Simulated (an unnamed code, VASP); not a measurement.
# BiSbP2 (alpha-NaFeO2 type (invented)) in two plane-wave programs, part 2 of 2

One calculation is typed for both programs; each brings its own data sets. How far apart do they land? The cell is generated by rule, not measured, and may not be a known phase. The cell is taken from a series of runs on this material, whose earlier steps may have relaxed, scaled, displaced or heated it; both programs get it as it stands.

VASP 6.6.1 and the unnamed code.

So far: The structure; the unnamed code: relaxation of cell and atoms, PBEsol; VASP: relaxation of cell and atoms, PBEsol.

### Step 3. VASP: relaxation of cell and atoms, PBEsol (continued)

Level of this step: VASP Kohn-Sham DFT of a periodic cell, PBEsol, VASP PAW PBE potentials, recommended; plane waves and PAW (Sb, Bi_d, P); invented cell (VASP).

Numbers of over 12 decimals in the logs are rounded to 6 here.

From OUTCAR (step 3):

```text
 ion  position               nearest neighbor table
   1  0.000  0.000  0.000-   4 2.84   4 2.84   3 2.84   3 2.84   4 2.84   3 2.84
   2  0.500  0.500  0.500-   3 2.84   3 2.84   4 2.84   4 2.84   3 2.84   4 2.84
   3  0.250  0.250  0.250-   1 2.84   1 2.84   2 2.84   2 2.84   1 2.84   2 2.84
   4  0.750  0.750  0.750-   2 2.84   2 2.84   1 2.84   1 2.84   2 2.84   1 2.84

----------------------------------------------------------------------------------------

  volume of cell :      91.6252

  direct lattice vectors                    reciprocal lattice vectors
     2.008183000  1.159425000  6.558699000     0.248981293  0.143749416  0.050823088
    -2.008183000  1.159425000  6.558699000    -0.248981293  0.143749416  0.050823088
     0.000000000 -2.318850000  6.558699000     0.000000000 -0.287498832  0.050823088

 Following reciprocal coordinates:
            Coordinates               Weight
  0.000000  0.000000  0.000000      1.000000
  0.166667  0.000000  0.000000      6.000000
  0.333333  0.000000  0.000000      6.000000
  0.500000  0.000000 -0.000000      3.000000
  0.166667  0.166667  0.000000      6.000000
  0.333333  0.166667 -0.000000     12.000000
  0.500000  0.166667  0.000000     12.000000
 -0.333333  0.166667  0.000000     12.000000
 -0.166667  0.166667  0.000000      6.000000
  0.333333  0.333333  0.000000      6.000000
  0.500000  0.333333 -0.000000     12.000000
 -0.333333  0.333333  0.000000      6.000000
  0.500000  0.500000 -0.000000      3.000000
  0.166667  0.166667  0.166667      2.000000
  0.333333  0.166667  0.166667      6.000000
  0.500000  0.166667  0.166667      6.000000
 -0.333333  0.166667  0.166667      6.000000
 -0.166667  0.166667  0.166667      6.000000
  0.333333  0.333333  0.166667      6.000000
  0.500000  0.333333  0.166667     12.000000
[...]
11       6.0045      2.00000
     12       6.4144      2.00000
     13       6.6311      2.00000
     14       6.6311      2.00000
     15       7.8310      1.99978
     16       8.1476      0.43094
     17       8.1476      0.43094
     18       8.7265      0.00000
     19      11.6132      0.00000

 k-point    15 :       0.3333    0.1667    0.1667
  band No.  band energies     occupation
      1     -15.0635      2.00000
      2     -15.0510      2.00000
      3     -15.0319      2.00000
      4     -15.0289      2.00000
      5     -15.0263      2.00000
      6      -5.7414      2.00000
      7      -3.9213      2.00000
      8      -1.4647      2.00000
      9       1.9737      2.00000
     10       3.9464      2.00000
     11       5.2791      2.00000
     12       5.3873      2.00000
     13       6.3933      2.00000
     14       6.9347      2.00000
     15       7.8439      1.99955
     16       8.6046      0.00000
     17       8.9989      0.00000
     18       9.3077      0.00000
     19      11.7811      0.00000

 k-point    16 :       0.5000    0.1667    0.1667
  band No.  band energies     occupation
      1     -15.0727      2.00000
      2     -15.0414      2.00000
      3     -15.0385      2.00000
      4     -15.0213      2.00000
      5     -15.0157      2.00000
      6      -4.7566      2.00000
      7      -3.2904      2.00000
      8      -1.8028      2.00000
      9       0.5703      2.00000
     10       2.9598      2.00000
     11       4.5206      2.00000
     12       4.6058      2.00000
     13       4.7901      2.00000
     14       5.6448      2.00000
     15       6.2450      2.00000
     16       9.5854      0.00000
     17      10.2552      0.00000
     18      11.0320      0.00000
     19      11.6290      0.00000

 k-point    17 :      -0.3333    0.1667    0.1667
  band No.  band energies     occupation
      1     -15.0781      2.00000
      2     -15.0459      2.00000
      3     -15.0371      2.00000
      4     -15.0139      2.00000
      5     -15.0087      2.00000
      6      -3.7165      2.00000
      7      -3.0804      2.00000
      8      -2.0979      2.00000
      9      -0.6314      2.00000
     10       2.2834      2.00000
     11       4.1964      2.00000
     12       4.4134      2.00000
     13       4.6966      2.00000
     14       5.4309      2.00000
     15       6.0240      2.00000
     16       9.8027      0.00000
     17      10.0542      0.00000
     18      10.9872      0.00000
     19      11.4779      0.00000

 [... further k-points ...]

------------------------ aborting loop because EDIFF is reached ----------------------------------------

  FORCE on cell =-STRESS in cart. coord.  units (eV):
  Direction    XX          YY          ZZ          XY          YZ          ZX
  --------------------------------------------------------------------------------------
  augment    93.82015    93.82015    93.71643    -0.00000    -0.00000    -0.00000
  -------------------------------------------------------------------------------------
  Total       -0.0463023     -0.0463023      0.0820598      0.0000000     -0.0000000      0.0000000
  in kB       -0.8176069     -0.8176069      1.4490141      0.0000000     -0.0000000      0.0000000
  external PRESSURE =      -0.0620665 kB  Pullay stress =       0.0000000 kB

 VOLUME and BASIS-vectors are now :
 -----------------------------------------------------------------------------
  energy-cutoff  :      600.00
  volume of cell :       90.73
      direct lattice vectors                 reciprocal lattice vectors
     2.003475153  1.156706923  6.525442968     0.249566359  0.144087204  0.051082100
    -2.003475153  1.156706923  6.525442968    -0.249566359  0.144087204  0.051082100
    -0.000000000 -2.313413847  6.525442968     0.000000000 -0.288174408  0.051082100

 POSITION                                       TOTAL-FORCE (eV/Angst)
 -----------------------------------------------------------------------------------
     -0.00000     -2.31341      6.52544         0.000000      0.000000     -0.000000
     -0.00000      0.00000      9.78816        -0.000000     -0.000000     -0.000000
     -0.00000      0.00000      4.97554         0.000000      0.000000     -0.001367
     -0.00000      0.00000     14.60079        -0.000000     -0.000000      0.001367
 -----------------------------------------------------------------------------------
    total drift:                               -0.000000      0.000000      0.000000

  FREE ENERGIE OF THE ION-ELECTRON SYSTEM (eV)
  ---------------------------------------------------
  free  energy   TOTEN  =       -20.0503609129 eV

  energy  without entropy=      -20.0470061589  energy(sigma->0) =      -20.04868354

 reached required accuracy - stopping structural energy minimisation

[... 7 further parts left out ...]
```

CONTCAR:

```
BiSbP2
   1.00000000000000
     2.0034751530711397    1.1567069232768119    6.5254429675089360
    -2.0034751530711397    1.1567069232768119    6.5254429675089360
    -0.0000000000000000   -2.3134138465536238    6.5254429675089360
  Sb              Bi              P
     1     1     2
Direct
     0.0000000000000000    0.0000000000000000    1.0000000000000000
     0.5000000000000000    0.5000000000000000    0.5000000000000000
     0.2541608988383656    0.2541608988383656    0.2541608988383656
     0.7458391011616343    0.7458391011616343    0.7458391011616343
```

### Step 4. Differences

Known differences besides the potentials themselves: the data sets hold 40 valence electrons in the unnamed code (on its default PAW (the set named soft_2) files) and 30 in VASP; the cutoff is 420 eV in the unnamed code and 600 eV in VASP; the unnamed code makes its cores anew for this functional, VASP keeps those of its PBE data sets; the unnamed code adds a Pulay correction to the stress that steers its cell, VASP none. Total energies have different zeros and are not compared.

The two programs side by side:

```tsv
quantity	unnamed code	VASP	difference
volume (Å³)	90.96	90.73	+0.25 %
edge a after relaxation, in the typed setting (Å)	6.940	6.923	+0.23 %
```

### Step 5. What came out

```json
{"difference in volume (relaxation of cell and atoms, PBEsol)": "0.25 %"}
```

The difference in volume is 0.25 % (relaxation of cell and atoms, PBEsol), within the 1.2 % picked in this series as the mark of a large difference, as far as the stopping tolerances let one tell. The data sets hold unlike numbers of valence electrons (40 in the unnamed code and 30 in VASP), so part of the differences may come from the potentials. How closely two codes agree says nothing of how well the functional describes the real material.

What the underlying runs cost (cell relaxation, PBEsol, BiSbP2, 4 atoms, k-mesh 6×6×6), on shared hosts:

| program | cutoff | hardware | wall time |
| --- | --- | --- | --- |
| VASP | 600 eV | 1 MPI rank of an x86-64 processor (model not recorded) | not given |
| unnamed code | 420 eV | 2 threads of Arm Neoverse V2 | 8.4 s |

[Lines on the potential files, build, host, timing and source positions are cut from VASP's logs without a mark.]

[Logs are printed without paths, hosts, clocks, repeated set-up lines and the standing remarks that a program may print on its own settings, such as how far it seeks lower states.]

[Hosts, paths, dates, database ids (printed as entryN), source tags and the programs' standing remarks are cut or masked in the printed files.]

[VASP runs that did not converge can be left out without a line of their own.]
